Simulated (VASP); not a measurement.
Calculation: MS2 meta-GGA, VASP's PBE PAW potentials (set 64) (plane waves; VASP).

A VASP calculation is set up with these files.

File POSCAR:
```
ZrS2
3.6745150
  0.4999999847  -0.8660253833   0.0000000000
  0.4999999847   0.8660253833   0.0000000000
  0.0000000000   0.0000000000   1.6789559460
Zr S
1 2
Cart
  0.0000000000   0.0000000000   0.0000000000
  0.4999999847   0.2886757051   0.3932173431
  0.4999999847  -0.2886757051   1.2857386029
```

File KPOINTS_OPT:
```
k-points along high-symmetry lines
6
Line-mode
Reciprocal
  0.000000   0.000000   0.000000 ! GAMMA
  0.500000  -0.000000   0.000000 ! M

  0.500000  -0.000000   0.000000 ! M
  0.333333   0.333333   0.000000 ! K

  0.333333   0.333333   0.000000 ! K
  0.000000   0.000000   0.000000 ! GAMMA

  0.000000   0.000000   0.000000 ! GAMMA
  0.000000   0.000000   0.500000 ! A

  0.000000   0.000000   0.500000 ! A
  0.500000  -0.000000   0.500000 ! L

  0.500000  -0.000000   0.500000 ! L
  0.333333   0.333333   0.500000 ! H

  0.333333   0.333333   0.500000 ! H
  0.000000   0.000000   0.500000 ! A

  0.500000  -0.000000   0.500000 ! L
  0.500000  -0.000000   0.000000 ! M

  0.333333   0.333333   0.500000 ! H
  0.333333   0.333333   0.000000 ! K
```

File KPOINTS:
```
Automatic mesh
0
Gamma
8 8 4
0 0 0
```

INCAR:
```
! general
SYSTEM   =  ZrS2
PREC     =  Accurate
ENCUT    =  520
LREAL    =  F   ! projection in real space or not
LASPH    =  T

! electronic loop
EDIFF    =  1E-7
NELM     =  100   ! most electronic steps
ALGO     =  Normal
LMAXMIX  =  4
LMIXTAU  =  T

! smearing
ISMEAR   =  -5   ! tetrahedra, Bloechl

! functional
METAGGA  =  MS2

! ions
ISIF     =  2   ! forces and stress, cell fixed

! output
LWAVE    =  F
LCHARG   =  F
LORBIT   =  11
NEDOS    =  601

! other
LEFG     =  T
```

POTCAR, in this order: Zr_sv S (PBE.64 set). Program: vasp_std.

Output of the run:

OSZICAR:
```
       N       E                     dE             d eps       ncg     rms          rms(c)
DAV:   1     0.135823674658E+03    0.13582E+03   -0.11380E+04  1120   0.130E+03
DAV:   2    -0.526840893130E+02   -0.18851E+03   -0.18649E+03  1512   0.316E+02
DAV:   3    -0.706910437618E+02   -0.18007E+02   -0.17505E+02  2144   0.736E+01
DAV:   4    -0.715256545133E+02   -0.83461E+00   -0.82106E+00  1232   0.160E+01
DAV:   5    -0.715573354479E+02   -0.31681E-01   -0.30774E-01  1816   0.277E+00    0.600E+01
DAV:   6    -0.449562222363E+02    0.26601E+02   -0.31637E+02  1160   0.733E+01    0.299E+01
DAV:   7    -0.356997140337E+02    0.92565E+01   -0.22176E+01  1640   0.431E+01    0.183E+01
DAV:   8    -0.404482153490E+02   -0.47485E+01   -0.19943E+01  1576   0.312E+01    0.164E+01
DAV:   9    -0.406716460862E+02   -0.22343E+00   -0.26051E+00  1592   0.109E+01    0.104E+01
DAV:  10    -0.390274609384E+02    0.16442E+01   -0.10105E+00  1448   0.960E+00    0.770E+00
DAV:  11    -0.292771876541E+02    0.97503E+01   -0.82531E+00  1128   0.285E+01    0.315E+00
DAV:  12    -0.290176810722E+02    0.25951E+00   -0.54949E+00  1128   0.254E+01    0.392E+00
DAV:  13    -0.309708156174E+02   -0.19531E+01   -0.23388E+00  1744   0.135E+01    0.480E+00
DAV:  14    -0.304535346613E+02    0.51728E+00   -0.32802E-01  1296   0.713E+00    0.453E+00
DAV:  15    -0.302008505806E+02    0.25268E+00   -0.12848E-01  1448   0.457E+00    0.436E+00
DAV:  16    -0.308378011664E+02   -0.63695E+00   -0.31362E-01  1168   0.749E+00    0.427E+00
DAV:  17    -0.309431726749E+02   -0.10537E+00   -0.11176E-01  1736   0.219E+00    0.468E+00
DAV:  18    -0.309137816327E+02    0.29391E-01   -0.20041E-02  1704   0.133E+00    0.389E+00
DAV:  19    -0.309027988048E+02    0.10983E-01   -0.14585E-02  1368   0.115E+00    0.339E+00
DAV:  20    -0.308717241377E+02    0.31075E-01   -0.73980E-02  1648   0.201E+00    0.210E+00
DAV:  21    -0.308644607155E+02    0.72634E-02   -0.29956E-02  1424   0.128E+00    0.148E+00
DAV:  22    -0.308792018437E+02   -0.14741E-01   -0.50893E-02  1392   0.139E+00    0.116E+00
DAV:  23    -0.308925569486E+02   -0.13355E-01   -0.18940E-02  1376   0.142E+00    0.867E-01
DAV:  24    -0.308924215540E+02    0.13539E-03   -0.26507E-03  1672   0.310E-01    0.780E-01
DAV:  25    -0.308924142925E+02    0.72615E-05   -0.13186E-04  1536   0.777E-02    0.762E-01
DAV:  26    -0.308921830474E+02    0.23125E-03   -0.11382E-03  1368   0.438E-01    0.734E-01
DAV:  27    -0.308937772103E+02   -0.15942E-02   -0.61809E-03  1144   0.815E-01    0.604E-01
DAV:  28    -0.308927863868E+02    0.99082E-03   -0.17344E-03  1520   0.398E-01    0.546E-01
DAV:  29    -0.308927666797E+02    0.19707E-04   -0.15773E-04  1592   0.110E-01    0.501E-01
DAV:  30    -0.308924914395E+02    0.27524E-03   -0.39409E-04  1368   0.175E-01    0.461E-01
DAV:  31    -0.308920467413E+02    0.44470E-03   -0.18404E-03  1424   0.352E-01    0.323E-01
DAV:  32    -0.308917646626E+02    0.28208E-03   -0.76582E-04  1648   0.252E-01    0.223E-01
DAV:  33    -0.308917536165E+02    0.11046E-04   -0.38492E-05  1440   0.695E-02    0.181E-01
DAV:  34    -0.308916738765E+02    0.79740E-04   -0.11556E-04  1648   0.967E-02    0.117E-01
DAV:  35    -0.308916867964E+02   -0.12920E-04   -0.19667E-04  1264   0.152E-01    0.597E-02
DAV:  36    -0.308916930224E+02   -0.62260E-05   -0.22790E-05  1728   0.472E-02    0.483E-02
DAV:  37    -0.308916952395E+02   -0.22171E-05   -0.18247E-05  1648   0.328E-02    0.298E-02
DAV:  38    -0.308916976828E+02   -0.24433E-05   -0.41903E-06  1640   0.197E-02    0.243E-02
DAV:  39    -0.308916989731E+02   -0.12903E-05   -0.15689E-06  1360   0.146E-02    0.212E-02
DAV:  40    -0.308916990718E+02   -0.98679E-07   -0.23736E-07   784   0.484E-03
   1 F= -.30891699E+02 E0= -.30891699E+02  d E =0.000000E+00
       N       E                     dE             ncg
       N       E                     dE             ncg
```

### OUTCAR
```
------------------------ aborting loop because EDIFF is reached ----------------------------------------
  FORCE on cell =-STRESS in cart. coord.  units (eV):
  Direction    XX          YY          ZZ          XY          YZ          ZX
  --------------------------------------------------------------------------------------
  Total       -0.0121123     -0.0121123      0.0107245      0.0000000     -0.0000000      0.0000000
  in kB       -0.2690092     -0.2690092      0.2381873      0.0000000     -0.0000000      0.0000000
  external PRESSURE =      -0.0999437 kB  Pullay stress =       0.0000000 kB
  volume of cell :       72.14
      direct lattice vectors                 reciprocal lattice vectors
     1.837257444 -3.182223261  0.000000000     0.272144768 -0.157122854  0.000000000
     1.837257444  3.182223261  0.000000000     0.272144768  0.157122854  0.000000000
     0.000000000  0.000000000  6.169348808     0.000000000  0.000000000  0.162091662
 POSITION                                       TOTAL-FORCE (eV/Angst)
 -----------------------------------------------------------------------------------
      0.00000      0.00000      0.00000        -0.000000      0.000000      0.000000
      1.83726      1.06074      1.44488        -0.000000     -0.000000     -0.003523
      1.83726     -1.06074      4.72447         0.000000      0.000000      0.003523
 -----------------------------------------------------------------------------------
    total drift:                               -0.000000      0.000000      0.000000
  FREE ENERGIE OF THE ION-ELECTRON SYSTEM (eV)
  ---------------------------------------------------
  free  energy   TOTEN  =       -30.8916990718 eV

  energy  without entropy=      -30.8916990718  energy(sigma->0) =      -30.89169907

 total charge

# of ion       s       p       d       tot
------------------------------------------
    1        2.155   6.025   1.354   9.534
    2        1.331   2.445   0.000   3.776
    3        1.331   2.445   0.000   3.776
--------------------------------------------------
tot          4.816  10.915   1.354  17.085

 Electric field gradients after diagonalization (V/A^2)
 (convention: |V_zz| > |V_xx| > |V_yy|)
----------------------------------------------------------------------
 ion       V_xx      V_yy      V_zz     asymmetry (V_yy - V_xx)/ V_zz
----------------------------------------------------------------------
   1       4.657     4.656    -9.313       0.000
   2       0.106     0.106    -0.212       0.002
   3       0.106     0.106    -0.212       0.002
```
(Selected blocks of OUTCAR.)

**OUTCAR**
```
 val. band max:        3.6908972102   @ k =   0.1250   0.0000   0.0000

 cond. band min:       5.0301370947   @ k =   0.5000   0.0000   0.5000


 Fermi energy:         3.7742248482

 k-point     1 :       0.0000    0.0000    0.0000
  band No.  band energies     occupation
      1     -46.5311      2.00000
      2     -23.9849      2.00000
      3     -23.8160      2.00000
      4     -23.8160      2.00000
      5      -9.4527      2.00000
      6      -8.1059      2.00000
      7      -0.4557      2.00000
      8       0.9760      2.00000
      9       0.9760      2.00000
     10       3.6116      2.00000
     11       3.6493      2.00000
     12       3.6493      2.00000
     13       5.6546      0.00000
     14       5.6546      0.00000
     15       6.4956      0.00000
     16       9.1923      0.00000

 k-point     2 :       0.1250    0.0000    0.0000
  band No.  band energies     occupation
      1     -46.5284      2.00000
      2     -23.9760      2.00000
      3     -23.8544      2.00000
      4     -23.8240      2.00000
      5      -9.2952      2.00000
      6      -8.1414      2.00000
      7      -0.2453      2.00000
      8       0.8003      2.00000
      9       1.0671      2.00000
     10       2.7522      2.00000
     11       3.2782      2.00000
     12       3.6909      2.00000
     13       5.7282      0.00000
     14       6.1090      0.00000
     15       6.6610      0.00000
     16       8.8035      0.00000

 k-point     3 :       0.2500    0.0000    0.0000
  band No.  band energies     occupation
      1     -46.5220      2.00000
      2     -23.9580      2.00000
      3     -23.9425      2.00000
      4     -23.8435      2.00000
      5      -8.9025      2.00000
      6      -8.2158      2.00000
      7       0.2309      2.00000
      8       0.6530      2.00000
      9       1.2394      2.00000
     10       1.3125      2.00000
     11       2.7774      2.00000
     12       3.3787      2.00000
     13       5.5242      0.00000
...
```

The compound is ZrS2 in the 1T layered structure. It was relaxed first, which changed the volume by +7 %.
